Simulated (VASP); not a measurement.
These are vdW-DF2, VASP's PBE PAW potentials (set 64) (plane waves; VASP) values and carry that method's errors.

VASP ran on this input.

POSCAR:
```
SnS2
1
    1.9351368195    -3.3517556126     0.0000000000
    1.9351368195     3.3517556126     0.0000000000
    0.0000000000     0.0000000000     6.0623584192
Sn S
1 2
Direct
  0.0000000000   0.0000000000   0.0000000000
  0.3333330000   0.6666670000   0.2499200942
  0.6666670000   0.3333330000   0.7500799058
```

**KPOINTS**
```
Regular mesh
0
G
7 7 4
0 0 0
```

### INCAR
```
! general
SYSTEM  =SnS2
PREC    =Accurate
ENCUT   =520
LREAL   =.FALSE.
LASPH   =.TRUE.

! electronic loop
EDIFF   =1E-7
NELM    =100
ALGO    =Normal
LMAXMIX =4

! smearing
ISMEAR  =0
SIGMA   =0.05

! functional
GGA     =ML
LUSE_VDW=.TRUE.
AGGAC   =0.0
ZAB_VDW =-1.8867

! ions
IBRION  =2
NSW     =30
ISIF    =4
EDIFFG  =-0.01

! output
LWAVE   =.FALSE.
LCHARG  =.FALSE.
```

POTCAR, in this order: Sn_d S (PBE.64 set). Program: vasp_std.

Output

**OSZICAR**
```
       N       E                     dE             d eps       ncg     rms          rms(c)
DAV:   1     0.212494681781E+03    0.21249E+03   -0.12653E+04   953   0.175E+03
DAV:   2     0.170581068181E+02   -0.19544E+03   -0.19259E+03  1043   0.411E+02
DAV:   3    -0.594509332506E+01   -0.23003E+02   -0.22388E+02  1257   0.128E+02
DAV:   4    -0.677793105805E+01   -0.83284E+00   -0.83132E+00  1186   0.249E+01
DAV:   5    -0.680114139353E+01   -0.23210E-01   -0.23208E-01  1469   0.414E+00    0.622E+00
DAV:   6    -0.603061138490E+01    0.77053E+00   -0.24323E+00  1391   0.133E+01    0.496E+00
DAV:   7    -0.604010236007E+01   -0.94910E-02   -0.27824E-01  1121   0.301E+00    0.255E+00
DAV:   8    -0.604481947900E+01   -0.47171E-02   -0.24434E-02  1221   0.159E+00    0.653E-01
DAV:   9    -0.604553448864E+01   -0.71501E-03   -0.53326E-03  1208   0.604E-01    0.134E-01
DAV:  10    -0.604553715259E+01   -0.26640E-05   -0.49105E-04  1183   0.191E-01    0.690E-02
DAV:  11    -0.604557850231E+01   -0.41350E-04   -0.89750E-05  1186   0.884E-02    0.377E-02
DAV:  12    -0.604557616234E+01    0.23400E-05   -0.38285E-06  1188   0.156E-02    0.113E-02
DAV:  13    -0.604557799235E+01   -0.18300E-05   -0.42643E-06  1076   0.219E-02    0.188E-03
DAV:  14    -0.604557807173E+01   -0.79379E-07   -0.10835E-07   912   0.258E-03
   1 F= -.60455781E+01 E0= -.60455781E+01  d E =-.604558E+01
       N       E                     dE             d eps       ncg     rms          rms(c)
DAV:   1    -0.604807757943E+01   -0.24996E-02   -0.23817E-01   952   0.250E+00    0.224E-01
DAV:   2    -0.604901326630E+01   -0.93569E-03   -0.12375E-02  1118   0.873E-01    0.867E-02
DAV:   3    -0.604892106234E+01    0.92204E-04   -0.28213E-04  1234   0.158E-01    0.554E-02
DAV:   4    -0.604887956788E+01    0.41494E-04   -0.20852E-04  1139   0.129E-01    0.185E-02
DAV:   5    -0.604888127353E+01   -0.17056E-05   -0.40839E-05  1042   0.516E-02    0.156E-02
DAV:   6    -0.604888152814E+01   -0.25462E-06   -0.18235E-06  1479   0.193E-02    0.885E-03
DAV:   7    -0.604888151005E+01    0.18093E-07   -0.91540E-07  1099   0.786E-03
   2 F= -.60488815E+01 E0= -.60488815E+01  d E =-.330344E-02
       N       E                     dE             d eps       ncg     rms          rms(c)
DAV:   1    -0.604885500452E+01    0.26524E-04   -0.90091E-01   952   0.487E+00    0.461E-01
DAV:   2    -0.605241908759E+01   -0.35641E-02   -0.47022E-02  1113   0.167E+00    0.172E-01
DAV:   3    -0.605206397026E+01    0.35512E-03   -0.10419E-03  1243   0.299E-01    0.108E-01
DAV:   4    -0.605190047983E+01    0.16349E-03   -0.84629E-04  1114   0.257E-01    0.360E-02
DAV:   5    -0.605190697287E+01   -0.64930E-05   -0.17000E-04  1053   0.104E-01    0.301E-02
DAV:   6    -0.605190700248E+01   -0.29609E-07   -0.70800E-06  1444   0.402E-02    0.173E-02
DAV:   7    -0.605190684164E+01    0.16084E-06   -0.36775E-06  1078   0.150E-02    0.851E-03
DAV:   8    -0.605190687575E+01   -0.34105E-07   -0.56816E-07  1090   0.563E-03
   3 F= -.60519069E+01 E0= -.60519069E+01  d E =-.632880E-02
       N       E                     dE             d eps       ncg     rms          rms(c)
DAV:   1    -0.605188763096E+01    0.19211E-04   -0.22645E-02   952   0.770E-01    0.660E-02
DAV:   2    -0.605197753550E+01   -0.89905E-04   -0.11819E-03  1130   0.276E-01    0.263E-02
DAV:   3    -0.605196865255E+01    0.88830E-05   -0.26466E-05  1215   0.495E-02    0.174E-02
DAV:   4    -0.605196519208E+01    0.34605E-05   -0.19761E-05  1127   0.400E-02    0.592E-03
DAV:   5    -0.605196541535E+01   -0.22326E-06   -0.39287E-06  1046   0.162E-02    0.519E-03
DAV:   6    -0.605196553036E+01   -0.11501E-06   -0.14095E-07   893   0.588E-03    0.294E-03
DAV:   7    -0.605196554557E+01   -0.15210E-07   -0.85779E-08   507   0.328E-03
   4 F= -.60519655E+01 E0= -.60519655E+01  d E =-.638747E-02
       N       E                     dE             d eps       ncg     rms          rms(c)
DAV:   1    -0.606178742793E+01   -0.98219E-02   -0.50007E-01   952   0.500E+00    0.634E-01
DAV:   2    -0.605683934155E+01    0.49481E-02   -0.30300E-02  1118   0.179E+00    0.325E-01
DAV:   3    -0.605431288189E+01    0.25265E-02   -0.44643E-03  1175   0.600E-01    0.176E-01
DAV:   4    -0.605383807197E+01    0.47481E-03   -0.10652E-03  1180   0.371E-01    0.468E-02
DAV:   5    -0.605382291736E+01    0.15155E-04   -0.18810E-04  1418   0.121E-01    0.234E-02
DAV:   6    -0.605382105700E+01    0.18604E-05   -0.22833E-05  1032   0.449E-02    0.759E-03
DAV:   7    -0.605382100836E+01    0.48645E-07   -0.34353E-06  1150   0.159E-02    0.505E-03
DAV:   8    -0.605382094778E+01    0.60574E-07   -0.11223E-07   762   0.429E-03
   5 F= -.60538209E+01 E0= -.60538209E+01  d E =-.185540E-02
       N       E                     dE             d eps       ncg     rms          rms(c)
DAV:   1    -0.605831005699E+01   -0.44890E-02   -0.25623E-01   952   0.358E+00    0.452E-01
DAV:   2    -0.605575050063E+01    0.25596E-02   -0.15559E-02  1116   0.133E+00    0.232E-01
DAV:   3    -0.605445224503E+01    0.12983E-02   -0.23222E-03  1176   0.459E-01    0.125E-01
DAV:   4    -0.605421155994E+01    0.24069E-03   -0.55960E-04  1189   0.265E-01    0.343E-02
DAV:   5    -0.605420397023E+01    0.75897E-05   -0.10187E-04  1387   0.879E-02    0.173E-02
DAV:   6    -0.605420285875E+01    0.11115E-05   -0.12081E-05  1007   0.322E-02    0.547E-03
DAV:   7    -0.605420275981E+01    0.98933E-07   -0.18212E-06  1148   0.116E-02    0.365E-03
DAV:   8    -0.605420271024E+01    0.49577E-07   -0.62484E-08   584   0.324E-03
   6 F= -.60542027E+01 E0= -.60542027E+01  d E =-.223716E-02
```

### OUTCAR
```
------------------------ aborting loop because EDIFF is reached ----------------------------------------
  FORCE on cell =-STRESS in cart. coord.  units (eV):
  Direction    XX          YY          ZZ          XY          YZ          ZX
  --------------------------------------------------------------------------------------
  Total       -0.2240793     -0.2240794     -0.2236706     -0.0000000      0.0000000      0.0000000
  in kB       -4.5651678     -4.5651686     -4.5568411     -0.0000000      0.0000000      0.0000000
  external PRESSURE =      -4.5623925 kB  Pullay stress =       0.0000000 kB
  volume of cell :       78.64
      direct lattice vectors                 reciprocal lattice vectors
     1.919419347 -3.324532101  0.000000000     0.260495447 -0.150397104  0.000000000
     1.919419347  3.324532101 -0.000000000     0.260495447  0.150397104 -0.000000000
     0.000000000  0.000000000  6.162050199     0.000000000  0.000000000  0.162283650
  FREE ENERGIE OF THE ION-ELECTRON SYSTEM (eV)
  ---------------------------------------------------
  free  energy   TOTEN  =        -6.0542027102 eV

  energy  without entropy=       -6.0542027102  energy(sigma->0) =       -6.05420271

 reached required accuracy - stopping structural energy minimisation
```
(Selected blocks of OUTCAR.)

File CONTCAR:
```
SnS2
   1.00000000000000
     1.9194193469263532   -3.3245321010279034    0.0000000000000000
     1.9194193469263532    3.3245321010279034   -0.0000000000000000
     0.0000000000000000    0.0000000000000001    6.1620501989861216
  Sn              S
     1     2
Direct
     0.0000000000000000    1.0000000000000000    1.0000000000000000
     0.3333330000000032    0.6666669999999968    0.2435719682984727
     0.6666669999999968    0.3333330000000032    0.7564280317015272
```

File OUTCAR:
```
 val. band max:        3.0901667408   @ k =   0.0000   0.0000   0.0000

 cond. band min:       4.0511446751   @ k =   0.0000   0.0000   0.0000


 Fermi energy:         3.2911340498

 k-point     1 :       0.0000    0.0000    0.0000
  band No.  band energies     occupation
      1     -17.9394      2.00000
      2     -17.9394      2.00000
      3     -17.9051      2.00000
      4     -17.8945      2.00000
      5     -17.8945      2.00000
      6      -9.8181      2.00000
      7      -8.2635      2.00000
      8      -2.1487      2.00000
      9       2.4438      2.00000
     10       2.4438      2.00000
     11       2.7075      2.00000
     12       2.7075      2.00000
     13       3.0902      2.00000
     14       4.0511      0.00000
     15       6.5401      0.00000
     16       8.1025      0.00000
     17       8.1025      0.00000

 k-point     2 :       0.1429   -0.0000    0.0000
  band No.  band energies     occupation
      1     -17.9462      2.00000
      2     -17.9334      2.00000
      3     -17.9011      2.00000
      4     -17.8973      2.00000
      5     -17.8935      2.00000
      6      -9.6373      2.00000
      7      -8.1621      2.00000
      8      -2.1951      2.00000
      9       1.1887      2.00000
     10       1.9512      2.00000
     11       2.0569      2.00000
     12       2.8877      2.00000
     13       3.0723      2.00000
     14       4.9454      0.00000
     15       7.1814      0.00000
     16       7.9373      0.00000
     17       8.4100      0.00000

 k-point     3 :       0.2857    0.0000    0.0000
  band No.  band energies     occupation
      1     -17.9638      2.00000
      2     -17.9239      2.00000
      3     -17.9070      2.00000
      4     -17.8872      2.00000
      5     -17.8863      2.00000
      6      -9.1400      2.00000
      7      -7.9533      2.00000
      8      -2.6144      2.00000
      9       0.0553      2.00000
     10       1.0908      2.00000
     11       1.3335      2.00000
...
```

Unless said otherwise, spin-orbit coupling is left out, though it shifts the bands of the heavy elements here.

The compound is SnS2 in the 1T layered structure. This cell is one point of a volume scan, at 1.03 of the reference volume. Symmetry was kept, so distortions that lower it aren't found.
